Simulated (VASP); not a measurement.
Output of a VASP run:

File OSZICAR:
```
...
DAV:   2    -0.131457149953E+02    0.73777E-02   -0.56852E-02   985   0.281E+00    0.370E-01
DAV:   3    -0.131426850325E+02    0.30300E-02   -0.59300E-03  1028   0.114E+00    0.170E-01
DAV:   4    -0.131422615616E+02    0.42347E-03   -0.13655E-03  1276   0.445E-01    0.758E-02
DAV:   5    -0.131422456680E+02    0.15894E-04   -0.97509E-05  1152   0.889E-02    0.351E-02
DAV:   6    -0.131422439111E+02    0.17569E-05   -0.10955E-05  1174   0.463E-02    0.685E-03
DAV:   7    -0.131422451480E+02   -0.12369E-05   -0.23701E-06   776   0.203E-02    0.343E-03
DAV:   8    -0.131422452586E+02   -0.11061E-06   -0.16878E-07   467   0.408E-03
   7 F= -.14132642E+02 E0= -.14132642E+02  d E =-.852732E-03
       N       E                     dE             d eps       ncg     rms          rms(c)
DAV:   1    -0.131514636857E+02   -0.92185E-02   -0.36412E-01   894   0.604E+00    0.446E-01
DAV:   2    -0.131489932499E+02    0.24704E-02   -0.21059E-02  1001   0.171E+00    0.232E-01
DAV:   3    -0.131479259252E+02    0.10673E-02   -0.18990E-03   996   0.639E-01    0.114E-01
DAV:   4    -0.131477044580E+02    0.22147E-03   -0.60894E-04  1245   0.316E-01    0.390E-02
DAV:   5    -0.131476902613E+02    0.14197E-04   -0.56014E-05  1185   0.671E-02    0.139E-02
DAV:   6    -0.131476881816E+02    0.20798E-05   -0.31416E-06   936   0.170E-02    0.401E-03
DAV:   7    -0.131476876166E+02    0.56497E-06   -0.55571E-07   445   0.107E-02
   8 F= -.14132868E+02 E0= -.14132868E+02  d E =-.107823E-02
       N       E                     dE             d eps       ncg     rms          rms(c)
DAV:   1    -0.131493511292E+02   -0.16629E-02   -0.25834E-02   830   0.144E+00    0.164E-01
DAV:   2    -0.131489633735E+02    0.38776E-03   -0.16290E-03   975   0.457E-01    0.789E-02
DAV:   3    -0.131488137121E+02    0.14966E-03   -0.35932E-04  1071   0.221E-01    0.371E-02
DAV:   4    -0.131487952912E+02    0.18421E-04   -0.56845E-05  1164   0.884E-02    0.122E-02
DAV:   5    -0.131487924593E+02    0.28320E-05   -0.84652E-06  1225   0.377E-02    0.358E-03
DAV:   6    -0.131487920921E+02    0.36717E-06   -0.18766E-06   560   0.156E-02
   9 F= -.14133097E+02 E0= -.14133097E+02  d E =-.229344E-03
       N       E                     dE             d eps       ncg     rms          rms(c)
DAV:   1    -0.131501757677E+02   -0.13833E-02   -0.23415E-02   830   0.137E+00    0.156E-01
DAV:   2    -0.131498248277E+02    0.35094E-03   -0.14757E-03   976   0.436E-01    0.751E-02
DAV:   3    -0.131496898174E+02    0.13501E-03   -0.32505E-04  1072   0.210E-01    0.355E-02
DAV:   4    -0.131496731132E+02    0.16704E-04   -0.51377E-05  1158   0.841E-02    0.116E-02
DAV:   5    -0.131496705257E+02    0.25875E-05   -0.77360E-06  1225   0.361E-02    0.342E-03
DAV:   6    -0.131496701809E+02    0.34473E-06   -0.16654E-06   518   0.149E-02
  10 F= -.14133148E+02 E0= -.14133148E+02  d E =-.280099E-03
       N       E                     dE             d eps       ncg     rms          rms(c)
DAV:   1    -0.131487461371E+02    0.92439E-03   -0.19627E-02  1014   0.185E+00    0.147E-01
DAV:   2    -0.131482485459E+02    0.49759E-03   -0.15537E-03  1004   0.575E-01    0.786E-02
DAV:   3    -0.131480842521E+02    0.16429E-03   -0.45358E-04  1077   0.320E-01    0.215E-02
DAV:   4    -0.131480816874E+02    0.25647E-05   -0.35712E-05  1123   0.561E-02    0.138E-02
DAV:   5    -0.131480815459E+02    0.14153E-06   -0.26989E-06   840   0.205E-02
  11 F= -.14133213E+02 E0= -.14133213E+02  d E =-.648477E-04
```

### OUTCAR
```
------------------------ aborting loop because EDIFF is reached ----------------------------------------
 Edisp (eV)   -0.98513
  FORCE on cell =-STRESS in cart. coord.  units (eV):
  Direction    XX          YY          ZZ          XY          YZ          ZX
  --------------------------------------------------------------------------------------
  Total       0.01904     0.01904     0.01838     0.00000    -0.00000     0.00000
  in kB       0.45094     0.45094     0.43523     0.00000    -0.00000     0.00000
  external pressure =        0.45 kB  Pullay stress =        0.00 kB
  volume of cell :       67.66
      direct lattice vectors                 reciprocal lattice vectors
     1.834464198 -3.177385475 -0.000000000     0.272559149 -0.157362084 -0.000000000
     1.834464198  3.177385475  0.000000000     0.272559149  0.157362084 -0.000000000
     0.000000000 -0.000000000  5.803745945     0.000000000 -0.000000000  0.172302511
  FREE ENERGIE OF THE ION-ELECTRON SYSTEM (eV)
  ---------------------------------------------------
  free  energy   TOTEN  =       -14.1332125118 eV

  energy  without entropy=      -14.1332125118  energy(sigma->0) =      -14.13321251

 reached required accuracy - stopping structural energy minimisation
```
(Selected blocks of OUTCAR.)

File POSCAR:
```
SnS2
1
    1.8348122044    -3.1779882409    -0.0000000000
    1.8348122044     3.1779882409    -0.0000000000
   -0.0000000000    -0.0000000000     5.8917583800
Sn S
1 2
Direct
  1.0000000000   0.0000000000   1.0000000000
  0.3333330000   0.6666670000   0.2505348763
  0.6666670000   0.3333330000   0.7494651237
```

Task: Write an INCAR and KPOINTS that could have produced this output.

Result: One answer among several that fit: the input of the run itself, PBE GGA with D3 dispersion (Becke-Johnson damping), plane waves, VASP's PBE PAW potentials (set 64).

**INCAR**
```
SYSTEM = SnS2
PREC = Accurate
ENCUT = 520
EDIFF = 1E-6
NELM = 100
ALGO = Normal
LREAL = .FALSE.
LASPH = .TRUE.
ISMEAR = 0
SIGMA = 0.05
GGA = PE
IVDW = 12
LMAXMIX = 4
LWAVE = .FALSE.
LCHARG = .FALSE.
IBRION = 2
ISIF = 3
NSW = 60
EDIFFG = -0.02
```

File KPOINTS:
```
Automatic mesh
0
Gamma
6 6 4
0 0 0
```

POTCAR, in this order: Sn_d S (PBE.64 set). Program: vasp_std.

The compound is SnS2 in the 1T layered structure. This run relaxes it. Symmetry was kept, so distortions that lower it aren't found. The start is the result of an earlier pass.
